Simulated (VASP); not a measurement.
These are RPBE GGA, VASP's PBE PAW potentials (set 64) (plane waves; VASP) values and carry that method's errors.

VASP ran on this input.

### INCAR
```
! general
SYSTEM =ZrSe2
PREC   =Accurate
ENCUT  =520   ! plane-wave cut-off (eV)
LREAL  =.False.   ! projection in real space or not
LASPH  =.True.
ICHARG =11   ! fixed density

! electronic loop
EDIFF  =1E-7
NELM   =100
ALGO   =Normal
LMAXMIX=4   ! l cut-off of mixed one-centre charges

! smearing
ISMEAR =0
SIGMA  =0.05   ! width (eV)

! functional
GGA    =RP

! output
LWAVE  =.False.
LCHARG =.False.
LORBIT =11
```

### KPOINTS
```
k-points along high-symmetry lines
10
Line-mode
Reciprocal
  0.000000   0.000000   0.000000 ! GAMMA
  0.500000  -0.000000   0.000000 ! M

  0.500000  -0.000000   0.000000 ! M
  0.333333   0.333333   0.000000 ! K

  0.333333   0.333333   0.000000 ! K
  0.000000   0.000000   0.000000 ! GAMMA

  0.000000   0.000000   0.000000 ! GAMMA
  0.000000   0.000000   0.500000 ! A

  0.000000   0.000000   0.500000 ! A
  0.500000  -0.000000   0.500000 ! L

  0.500000  -0.000000   0.500000 ! L
  0.333333   0.333333   0.500000 ! H

  0.333333   0.333333   0.500000 ! H
  0.000000   0.000000   0.500000 ! A

  0.500000  -0.000000   0.500000 ! L
  0.500000  -0.000000   0.000000 ! M

  0.333333   0.333333   0.500000 ! H
  0.333333   0.333333   0.000000 ! K
```

File POSCAR:
```
ZrSe2
16.1431560
  0.1190652860  -0.2062271395   0.0000000000
  0.1190652860   0.2062271395   0.0000000000
  0.0000000000   0.0000000000   0.4999999856
Zr Se
1 2
direct
  0.0000000000   0.0000000000   0.0000000000
  0.3333330000   0.6666670000   0.1960375351
  0.6666670000   0.3333330000   0.8039624649
```

POTCAR, in this order: Zr_sv Se (PBE.64 set). Program: vasp_std. Read from the step before: CHGCAR.

What VASP printed:

**OUTCAR**
```
 ion  position               nearest neighbor table
   1  0.000  0.000  0.000-   2 2.73   3 2.73   3 2.73   2 2.73   3 2.73   2 2.73
   2  0.333  0.667  0.196-   1 2.73   1 2.73   1 2.73
   3  0.667  0.333  0.804-   1 2.73   1 2.73   1 2.73
  LATTYP: Found a hexagonal cell.
 ALAT       =     3.8441791783
 C/A-ratio  =     2.0996882281
 Subroutine PRICEL returns:
 Original cell was already a primitive cell.
 Subroutine GETGRP returns: Found 12 space group operations
The static configuration has the point symmetry D_3d.
The dynamic configuration has the point symmetry D_3d.
 Subroutine INISYM returns: Found 12 space group operations
   k-points           NKPTS =     90   k-points in BZ     NKDIM =     90   number of bands    NBANDS=     16
   number of dos      NEDOS =    301   number of ions     NIONS =      3
   total plane-waves  NPLWV =  54000
   dimension x,y,z NGX =    30 NGY =   30 NGZ =   60
   dimension x,y,z NGXF=    60 NGYF=   60 NGZF=  120
   ions per type =               1   2
   PREC   = accura    normal or accurate (medium, high low for compatibility)
   ISTART =      0    job   : 0-new  1-cont  2-samecut
   ICHARG =     11    charge: 1-file 2-atom 10-const
   ISPIN  =      1    spin polarized calculation?
   LNONCOLLINEAR =      F non collinear calculations
   LSORBIT =      F    spin-orbit coupling
   INIWAV =      1    electr: 0-lowe 1-rand  2-diag
   ENCUT  =  520.0 eV  38.22 Ry    6.18 a.u.   7.15  7.15 15.01*2*pi/ulx,y,z
   NELM   =    100;   NELMIN=  2; NELMDL= -5     # of ELM steps
   EDIFF  = 0.1E-06   stopping-criterion for ELM
   LREAL  =      F    real-space projection
   NLSPLINE    = F    spline interpolate recip. space projectors
   LMAXMIX     =    4 max onsite mixed and CHGCAR
   VOSKOWN=      0    Vosko Wilk Nusair interpolation
   EDIFFG = 0.1E-05   stopping-criterion for IOM
   NSW    =      0    number of steps for IOM
   NBLOCK =      1;   KBLOCK =      1    inner block; outer block
   IBRION =     -1    ionic relax: 0-MD 1-quasi-New 2-CG
   NFREE  =      0    steps in history (QN), initial steepest desc. (CG)
   ISIF   =      2    stress and relaxation
   ISYM   =      2    0-nonsym 1-usesym 2-fastsym
   TEIN   =    0.0    initial temperature
   TEBEG  =    0.0;   TEEND  =   0.0 temperature during run
   SMASS  =  -3.00    Nose mass-parameter (am)
   PSTRESS=    0.0 pullay stress
   NELECT =      24.0000    total number of electrons
   EFERMI =   0.00;   METHOD = LEGACY
   ISMEAR =     0;   SIGMA  =   0.05  broadening in eV -4-tet -1-fermi 0-gaus
   IALGO  =     38    algorithm
   LDIAG  =      T    sub-space diagonalisation (order eigenvalues)
   IMIX   =      4    mixing-type and parameters
     AMIX     =   0.40;   BMIX     =  1.00
     AMIX_MAG =   1.60;   BMIX_MAG =  1.00
     AMIN     =   0.10
   GGA     = RP    functional components
   VOSKOWN =     0    Vosko Wilk Nusair interpolation
   LHFCALC =     F    Hartree Fock is set to
   LHFONE  =     F    Hartree Fock one center treatment
   AEXX    =    0.0000 exact exchange contribution
   IVDW    =     0    specifies the selected vdW correction
   LEPSILON=     F    determine dielectric tensor
   LRPA    =     F    only Hartree local field effects (RPA)
  energy-cutoff  :      520.00
  volume of cell :      103.30
      direct lattice vectors                 reciprocal lattice vectors
     1.922089485 -3.329156885  0.000000000     0.260133570 -0.150188176  0.000000000
     1.922089485  3.329156885  0.000000000     0.260133570  0.150188176  0.000000000
     0.000000000  0.000000000  8.071577767     0.000000000  0.000000000  0.123891515
 k-point     1 :   0.0000 0.0000 0.0000  plane waves:    2773
 k-point     2 :   0.0556 0.0000 0.0000  plane waves:    2773
 k-point     3 :   0.1111 0.0000 0.0000  plane waves:    2781
 k-point     4 :   0.1667 0.0000 0.0000  plane waves:    2781
 k-point     5 :   0.2222 0.0000 0.0000  plane waves:    2774
 k-point     6 :   0.2778 0.0000 0.0000  plane waves:    2772
 k-point     7 :   0.3333 0.0000 0.0000  plane waves:    2776
 k-point     8 :   0.3889 0.0000 0.0000  plane waves:    2790
...
```

File OSZICAR:
```
       N       E                     dE             d eps       ncg     rms          rms(c)
DAV:   1     0.180418188209E+03    0.18042E+03   -0.11339E+04  2936   0.131E+03
DAV:   2    -0.631904745132E+01   -0.18674E+03   -0.18480E+03  3864   0.296E+02
DAV:   3    -0.176570711225E+02   -0.11338E+02   -0.11205E+02  5176   0.667E+01
DAV:   4    -0.180060545970E+02   -0.34898E+00   -0.34886E+00  3832   0.100E+01
DAV:   5    -0.180157233854E+02   -0.96688E-02   -0.96680E-02  4688   0.131E+00
DAV:   6    -0.180158105929E+02   -0.87207E-04   -0.87206E-04  3680   0.163E-01
DAV:   7    -0.180158133119E+02   -0.27191E-05   -0.27190E-05  4632   0.200E-02
DAV:   8    -0.180158133804E+02   -0.68439E-07   -0.68458E-07  3776   0.345E-03
   1 F= -.18015813E+02 E0= -.18015813E+02  d E =-.773467E-16
```

### OUTCAR
```
 val. band max:        1.7525808713   @ k =   0.0000   0.0000   0.0000

 cond. band min:       2.3601439437   @ k =   0.5000   0.0000   0.5000



 k-point     1 :       0.0000    0.0000    0.0000
  band No.  band energies     occupation
      1     -47.7979      2.00000
      2     -25.8085      2.00000
      3     -25.7124      2.00000
      4     -25.7124      2.00000
      5     -10.9665      2.00000
      6     -10.1195      2.00000
      7      -2.1223      2.00000
      8      -0.6673      2.00000
      9      -0.6673      2.00000
     10       0.9429      2.00000
     11       1.7526      2.00000
     12       1.7526      2.00000
     13       2.9319      0.00000
     14       2.9319      0.00000
     15       3.4719      0.00000
     16       6.1189      0.00000

 k-point     2 :       0.0556    0.0000    0.0000
  band No.  band energies     occupation
      1     -47.7976      2.00000
      2     -25.8074      2.00000
      3     -25.7171      2.00000
      4     -25.7134      2.00000
      5     -10.9414      2.00000
      6     -10.1189      2.00000
      7      -2.0857      2.00000
      8      -0.7466      2.00000
      9      -0.6526      2.00000
     10       1.0143      2.00000
     11       1.4846      2.00000
     12       1.6369      2.00000
     13       2.9869      0.00000
     14       3.0582      0.00000
     15       3.5331      0.00000
     16       5.9771      0.00000

 k-point     3 :       0.1111    0.0000    0.0000
  band No.  band energies     occupation
      1     -47.7967      2.00000
      2     -25.8044      2.00000
      3     -25.7304      2.00000
      4     -25.7163      2.00000
      5     -10.8682      2.00000
      6     -10.1170      2.00000
      7      -1.9794      2.00000
      8      -0.9298      2.00000
      9      -0.6124      2.00000
     10       0.9092      2.00000
     11       1.1586      2.00000
     12       1.3923      2.00000
     13       2.9932      0.00000
     14       3.3306      0.00000
...
```

The density is held fixed in this step, so its total energy and stress have no physical meaning. Without a dispersion term in the relaxation, distances and binding between the weakly bound layers, chains or molecules are unreliable, and so is what depends on them.

The compound is ZrSe2 in the 1T layered structure. It was relaxed first, which changed the volume by +37 %.
